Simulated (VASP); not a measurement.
# ScZn (Pm-3m) in VASP: vibrations by perturbation theory with PBEsol

Aim: the vibrations by perturbation theory of ScZn with PBEsol.

All numbers are computed with VASP 6.6.1; they aren't measurements. Logs are shortened: lines on timing, memory, paths and dates and some standing lists are left out, and cuts for length are marked.

## (1) The cell of the first run

It takes space group Pm-3m (No. 221, cubic). The conventional cell has a = 3.302 Å, b = 3.302 Å, c = 3.302 Å, α = 90.00°, β = 90.00°, γ = 90.00°. Within 3.8 Å of Sc (site symmetry m-3m) lie 8 Zn at 2.86 Å and 6 Sc at 3.30 Å. Within 3.8 Å of Zn (site symmetry m-3m) lie 8 Sc at 2.86 Å and 6 Zn at 3.30 Å.

## (2) Vibrations by perturbation theory, PBEsol

File INCAR:

```
PREC = Accurate
ENCUT = 520
EDIFF = 1E-8
ISMEAR = 0
SIGMA = 0.15
LREAL = F
LASPH = T
NELM = 60
ALGO = Normal
ISIF = 2
LWAVE = F
LCHARG = T
GGA = PS
NBANDS = 18
IBRION = 8
NSW = 1
```

File KPOINTS:

```
regular mesh
0
Gamma
  10 10 10
```

File POSCAR:

```
ScZn
1.0
    3.3022783449      0.0000000000      0.0000000000
    0.0000000000      3.3022783449      0.0000000000
    0.0000000000      0.0000000000      3.3022783449
Sc Zn
1 1
Direct
    0.0000000000      0.0000000000      0.0000000000
    0.5000000000      0.5000000000      0.5000000000
```

Potentials or basis: VASP PAW PBE potentials, release 64 (Sc_sv, Zn).

Started as:

```console
$ cat potpaw_PBE.64/Sc_sv/POTCAR potpaw_PBE.64/Zn/POTCAR > POTCAR
$ mpirun -np 1 vasp_std > vasp.out
```

OUTCAR:

```text
PREC = Accurate
   ENCUT = 520
   EDIFF = 1E-8
   ISMEAR = 0
   LREAL = F
   LASPH = T
   NELM = 60
   ISIF = 2
   GGA = PS
   IBRION = 8
   NSW = 1

 ion  position               nearest neighbor table
   1  0.000  0.000  0.000-   2 2.86   2 2.86   2 2.86   2 2.86   2 2.86   2 2.86   2 2.86   2 2.86

   2  0.500  0.500  0.500-   1 2.86   1 2.86   1 2.86   1 2.86   1 2.86   1 2.86   1 2.86   1 2.86

  LATTYP: Found a simple cubic cell.
 ALAT       =     3.3022783449

  Lattice vectors:

 A1 = (   3.3022783449,   0.0000000000,   0.0000000000)
 A2 = (   0.0000000000,   3.3022783449,   0.0000000000)
 A3 = (   0.0000000000,   0.0000000000,   3.3022783449)

Analysis of symmetry for initial positions (statically):
=====================================================================
 Subroutine PRICEL returns:
 Original cell was already a primitive cell.

 Routine SETGRP: Setting up the symmetry group for a
 simple cubic supercell.

 Subroutine GETGRP returns: Found 48 space group operations
 (whereof 48 operations were pure point group operations)
 out of a pool of 48 trial point group operations.

The static configuration has the point symmetry O_h .

Analysis of symmetry for dynamics (positions and initial velocities):
=====================================================================
 Subroutine PRICEL returns:
 Original cell was already a primitive cell.

 Routine SETGRP: Setting up the symmetry group for a
 simple cubic supercell.

 Subroutine GETGRP returns: Found 48 space group operations
 (whereof 48 operations were pure point group operations)
 out of a pool of 48 trial point group operations.

The dynamic configuration has the point symmetry O_h .

 Subroutine INISYM returns: Found 48 space group operations
 (whereof 48 operations are pure point group operations),
 and found     1 'primitive' translations

----------------------------------------------------------------------------------------

                                     Primitive cell

  volume of cell :      36.0115

  direct lattice vectors                    reciprocal lattice vectors
     3.302278345  0.000000000  0.000000000     0.302821233  0.000000000  0.000000000
     0.000000000  3.302278345  0.000000000     0.000000000  0.302821233  0.000000000
     0.000000000  0.000000000  3.302278345     0.000000000  0.000000000  0.302821233

  length of vectors
     3.302278345  3.302278345  3.302278345     0.302821233  0.302821233  0.302821233

  position of ions in fractional coordinates (direct lattice)
     0.000000000  0.000000000  0.000000000
     0.500000000  0.500000000  0.500000000

  ion indices of the primitive-cell ions
   primitive index   ion index
                 1           1
                 2           2

----------------------------------------------------------------------------------------

 KPOINTS: regular mesh

Automatic generation of k-mesh.
 Grid dimensions read from file:
 generate k-points for:   10   10   10

 Generating k-lattice:

  Cartesian coordinates                     Fractional coordinates (reciprocal lattice)
     0.030282123  0.000000000  0.000000000     0.100000000  0.000000000  0.000000000
     0.000000000  0.030282123  0.000000000     0.000000000  0.100000000  0.000000000
     0.000000000  0.000000000  0.030282123     0.000000000  0.000000000  0.100000000

  Length of vectors
     0.030282123  0.030282123  0.030282123

  Shift w.r.t. Gamma in fractional coordinates (k-lattice)
     0.000000000  0.000000000  0.000000000

 Subroutine IBZKPT returns following result:
 ===========================================

 Found     56 irreducible k-points:

 Following reciprocal coordinates:
            Coordinates               Weight
  0.000000  0.000000  0.000000      1.000000
  0.100000  0.000000  0.000000      6.000000
  0.200000  0.000000  0.000000      6.000000
  0.300000  0.000000  0.000000      6.000000
  0.400000  0.000000  0.000000      6.000000
  0.500000  0.000000  0.000000      3.000000
[... 16 lines left out ...]
  0.200000  0.100000  0.100000     24.000000
  0.300000  0.100000  0.100000     24.000000
 [... further k-points ...]
   k-points           NKPTS =     56   k-points in BZ     NKDIM =     56   number of bands    NBANDS=     18
   number of dos      NEDOS =    301   number of ions     NIONS =      2
   total plane-waves  NPLWV =  21952
   dimension x,y,z NGX =    28 NGY =   28 NGZ =   28
   dimension x,y,z NGXF=    56 NGYF=   56 NGZF=   56
   ions per type =               1   1
   NGX,Y,Z   is equivalent  to a cutoff of  14.10, 14.10, 14.10 a.u.
   NGXF,Y,Z  is equivalent  to a cutoff of  28.19, 28.19, 28.19 a.u.
 SYSTEM =  unknown system
   PREC   = accura    normal or accurate (medium, high low for compatibility)
   ISTART =      0    job   : 0-new  1-cont  2-samecut
   ICHARG =      2    charge: 1-file 2-atom 10-const
   ISPIN  =      1    spin polarized calculation?
   LNONCOLLINEAR =      F non collinear calculations
   LSORBIT =      F    spin-orbit coupling
   LASPH  =      T    aspherical Exc in radial PAW
   ENCUT  =  520.0 eV  38.22 Ry    6.18 a.u.   6.14  6.14  6.14*2*pi/ulx,y,z
   NELM   =     60;   NELMIN=  2; NELMDL= -5     # of ELM steps
   EDIFF  = 0.1E-07   stopping-criterion for ELM
   LREAL  =      F    real-space projection
   EDIFFG = 0.1E-06   stopping-criterion for IOM
   NSW    =      1    number of steps for IOM
   IBRION =      8    ionic relax: 0-MD 1-quasi-New 2-CG
   NFREE  =      0    steps in history (QN), initial steepest desc. (CG)
   ISIF   =      2    stress and relaxation
   ISYM   =      2    0-nonsym 1-usesym 2-fastsym
   POTIM  = 0.5000    time-step for ionic-motion
   TEBEG  =    0.0;   TEEND  =   0.0 temperature during run
   PSTRESS=    0.0 pullay stress
   NELECT =      23.0000    total number of electrons
   NUPDOWN=      -1.0000    fix difference up-down
   EMIN   =  10.00;   EMAX   =-10.00  energy-range for DOS
   EFERMI =   0.00;   METHOD = LEGACY
   ISMEAR =     0;   SIGMA  =   0.15  broadening in eV -4-tet -1-fermi 0-gaus
   EFERMI_NEDOS =   21; number of points for ismear=-14 and -15
   IALGO  =     38    algorithm
   IMIX   =      4    mixing-type and parameters
     AMIX     =   0.40;   BMIX     =  1.00
     AMIX_MAG =   1.60;   BMIX_MAG =  1.00
  volume/ion in A,a.u.               =      18.01       121.51
  Fermi-wavevector in a.u.,A,eV,Ry     =   1.409842  2.664215 27.043679  1.987654
  Thomas-Fermi vector in A             =   2.531857
   LORBIT       =      0    0 simple, 1 ext, 2 COOP (PROOUT), +10 PAW based schemes
   GGA     = PS    functional components
   LHFCALC =     F    Hartree Fock is set to
   AEXX    =    0.0000 exact exchange contribution
   IVDW    =     0    specifies the selected vdW correction
   LEPSILON=     F    determine dielectric tensor
   LRPA    =     F    only Hartree local field effects (RPA)
 non-spin polarized calculation
 Gauss-broadening in eV      SIGMA  =   0.15
  energy-cutoff  :      520.00
  volume of cell :       36.01
 maximum number of plane-waves:       992
 NGX is ok and might be reduce to    28
   NGX = 13   NGY = 13   NGZ = 13

--------------------------------------- Ionic step        1  -------------------------------------------

 number of electron      23.0000012 magnetization

 Free energy of the ion-electron system (eV)
  ---------------------------------------------------
  ext. energy  EPLUGINS =         0.00000000
  ---------------------------------------------------
  free energy    TOTEN  =        -8.97138755 eV

  energy without entropy =       -8.94779004  energy(sigma->0) =       -8.95958879

 E-fermi :   3.7868     XC(G=0): -11.1346

 val. band max:        3.7711090950   @ k =   0.2000   0.2000   0.2000
 cond. band min:       3.7902474031   @ k =   0.5000   0.3000   0.1000
 fundamental gap:      0.0191383081
 Fermi energy:         3.7867790283

 k-point     1 :       0.0000    0.0000    0.0000
  band No.  band energies     occupation
      1     -45.5455      2.00000
      2     -24.1789      2.00000
      3     -24.1789      2.00000
      4     -24.1789      2.00000
      5      -4.0069      2.00000
      6      -3.4361      2.00000
[... 10 lines left out ...]
     17       9.3828      0.00000
     18       9.3828      0.00000
[... 466 lines left out ...]
      2     -24.3134      2.00000
      3     -24.1858      2.00000
      4     -24.1841      2.00000
      5      -3.3377      2.00000
      6      -3.2867      2.00000
[... 10 lines left out ...]
     17      11.0384      0.00000
     18      11.4103      0.00000

 [... further k-points ...]
[... 5 lines left out ...]
  --------------------------------------------------------------------------------------
  -------------------------------------------------------------------------------------
  Total        0.0339594      0.0339594      0.0339594      0.0000000     -0.0000000      0.0000000
  in kB        1.5108789      1.5108789      1.5108789      0.0000000     -0.0000000      0.0000000
  external PRESSURE =       1.5108789 kB  Pullay stress =       0.0000000 kB

 VOLUME and BASIS-vectors are now :
 -----------------------------------------------------------------------------
  energy-cutoff  :      520.00
  volume of cell :       36.01
      direct lattice vectors                 reciprocal lattice vectors
     3.302278345  0.000000000  0.000000000     0.302821233  0.000000000  0.000000000
     0.000000000  3.302278345  0.000000000     0.000000000  0.302821233  0.000000000
     0.000000000  0.000000000  3.302278345     0.000000000  0.000000000  0.302821233

 POSITION                                       TOTAL-FORCE (eV/Angst)
 -----------------------------------------------------------------------------------
      0.00000      0.00000      0.00000         0.000000      0.000000      0.000000
      1.65114      1.65114      1.65114         0.000000      0.000000      0.000000
 -----------------------------------------------------------------------------------
    total drift:                                0.000000      0.000000      0.000000

  FREE ENERGIE OF THE ION-ELECTRON SYSTEM (eV)
  ---------------------------------------------------
  free  energy   TOTEN  =        -8.9713875473 eV

  energy  without entropy=       -8.9477900367  energy(sigma->0) =       -8.95958879

[... ionic steps 2 to 3 ...]

--------------------------------------- Ionic step        4  -------------------------------------------

------------------------ aborting loop because EDIFF is reached ----------------------------------------

[... ionic steps 5 to 6 ...]

--------------------------------------- Ionic step        7  -------------------------------------------

 Free energy of the ion-electron system (eV)
  ---------------------------------------------------
  ---------------------------------------------------
  free energy    TOTEN  =        -0.20838749 eV

  energy without entropy =       -0.20838749

------------------------ aborting loop because EDIFF is reached ----------------------------------------

 INTERNAL STRAIN TENSOR  FOR ION    2  DIRECTION 1   (eV/Angst):
 -----------------------------------------------------------------------------
     0.02241  0.00000  0.00000
     0.00000 -0.00751 -0.00000
     0.00000 -0.00000 -0.00751

 INTERNAL STRAIN TENSOR FOR ION    2 for displacements in x,y,z  (eV/Angst):
          X           Y           Z          XY          YZ          ZX
  --------------------------------------------------------------------------------
  x     0.00000     0.00000     0.00000     0.00000     0.00000     0.00000
  y     0.00000     0.00000     0.00000     0.00000     0.00000     0.00000
  z     0.00000     0.00000     0.00000     0.00000     0.00000     0.00000

 SECOND DERIVATIVES (NOT SYMMETRIZED)
 ------------------------------------
               1X          1Y          1Z          2X          2Y          2Z
  1X    -4.028964    0.000000    0.000000    4.028964    0.000000    0.000000
  1Y     0.000000   -4.028964    0.000000    0.000000    4.028964    0.000000
  1Z     0.000000    0.000000   -4.028964    0.000000    0.000000    4.028964
  2X     4.044781    0.000000    0.000000   -4.044781   -0.000000    0.000000
  2Y     0.000000    4.044781    0.000000   -0.000000   -4.044781   -0.000000
  2Z     0.000000    0.000000    4.044781   -0.000000   -0.000000   -4.044781

 Eigenvectors and eigenvalues of the dynamical matrix
 ----------------------------------------------------

   1 f  =    6.084480 THz    38.229913 2PiTHz  202.956396 cm-1    25.163375 meV
             X         Y         Z           dx          dy          dz
      0.000000  0.000000  0.000000     0.000000    0.769184   -0.000000
      1.651139  1.651139  1.651139     0.000000   -0.639027    0.000000

   2 f  =    6.084480 THz    38.229913 2PiTHz  202.956396 cm-1    25.163375 meV
             X         Y         Z           dx          dy          dz
      0.000000  0.000000  0.000000    -0.000000   -0.000000   -0.769184
      1.651139  1.651139  1.651139     0.000000    0.000000    0.639027
[... 11 lines left out ...]
   5 f/i=    0.005859 THz     0.036814 2PiTHz    0.195439 cm-1     0.024231 meV
             X         Y         Z           dx          dy          dz
      0.000000  0.000000  0.000000    -0.000000   -0.000000   -0.639027
      1.651139  1.651139  1.651139     0.000000    0.000000   -0.769184

   6 f/i=    0.005859 THz     0.036814 2PiTHz    0.195439 cm-1     0.024231 meV
             X         Y         Z           dx          dy          dz
      0.000000  0.000000  0.000000    -0.639027    0.000000    0.000000
      1.651139  1.651139  1.651139    -0.769184   -0.000000    0.000000

--------------------------------------------------------------------------------------------------------

 ELASTIC MODULI CONTR FROM IONIC RELAXATION (kBar)
 Direction    XX          YY          ZZ          XY          YZ          ZX
 --------------------------------------------------------------------------------
 XX           0.0000      0.0000      0.0000      0.0000      0.0000      0.0000
 YY           0.0000      0.0000      0.0000      0.0000      0.0000      0.0000
 ZZ           0.0000      0.0000      0.0000      0.0000      0.0000      0.0000
 XY           0.0000      0.0000      0.0000      0.0000      0.0000      0.0000
 YZ           0.0000      0.0000      0.0000      0.0000      0.0000      0.0000
 ZX           0.0000      0.0000      0.0000      0.0000      0.0000      0.0000
 --------------------------------------------------------------------------------
```

Run time: 7.1 min. Hardware: 1 thread of AMD EPYC 7R43 (Zen 3), shared host; peak memory 0.29 GiB.

Results:

```yaml
Highest_phonon_frequency_at_Γ: 203 cm⁻¹
```

Phonon frequencies in cm⁻¹ (negative: imaginary):
```csv
q point,frequencies
"(0.000, 0.000, 0.000)",0 0 0 203 203 203
```

Caveat: the PAW data sets were made with another functional, which shifts forces and pressure a little.
